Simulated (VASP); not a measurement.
Here is the system:

```yaml
crystal:
  lattice:
    - [0.00000, 3.17727, 3.17727]
    - [3.17727, 0.00000, 3.17727]
    - [3.17727, 3.17727, 0.00000]
  atoms:
    - { symbol: Mg, position: [0.25000, 0.25000, 0.25000] }
    - { symbol: Mg, position: [0.75000, 0.75000, 0.75000] }
    - { symbol: Ge, position: [0.00000, 0.00000, 0.00000] }
```

Calculation: r2SCAN meta-GGA, VASP's PBE PAW potentials (set 64) (plane waves; VASP 6.6.1). Run with 400 eV cut-off, 14×14×14 Γ-centred mesh, Gaussian smearing of 0.010 eV, potentials Mg Ge_d.

Question: Give the direction-averaged independent-particle dielectric function (no local fields, no excitons; a broadening of 0.1 eV leaves a tail below the gap, and fine structure carries the noise of the k-mesh).

Answer: 
| ħω (eV) | ε₁ | ε₂ |
|---|---|---|
| 0.00 | 13.35 | 0.00 |
| 0.30 | 13.46 | 0.07 |
| 0.60 | 13.79 | 0.15 |
| 0.90 | 14.38 | 0.26 |
| 1.30 | 15.79 | 0.48 |
| 1.60 | 17.63 | 0.95 |
| 1.90 | 20.51 | 1.68 |
| 2.30 | 27.73 | 8.06 |
| 2.60 | 28.04 | 15.89 |
| 2.90 | 26.19 | 28.97 |
| 3.30 | 3.61 | 38.38 |
| 3.60 | -9.56 | 27.75 |
| 3.90 | -10.39 | 19.14 |
| 4.20 | -10.87 | 11.80 |
| 4.60 | -7.41 | 10.12 |
| 4.90 | -8.60 | 8.26 |
| 5.20 | -6.95 | 6.00 |
| 5.60 | -6.83 | 5.26 |
| 5.90 | -5.80 | 3.02 |
| 6.20 | -4.28 | 2.85 |
| 6.60 | -4.21 | 2.21 |
| 6.90 | -3.48 | 2.00 |
| 7.20 | -3.69 | 1.67 |
| 7.60 | -2.94 | 1.21 |
ε₂ peaks at 3.1 eV (height 39.2); ε₁(0) averages 13.35, so the electronic refractive index below the gap tends to √13.35 = 3.65.

The compound is Mg2Ge in the antifluorite structure. It was relaxed first.
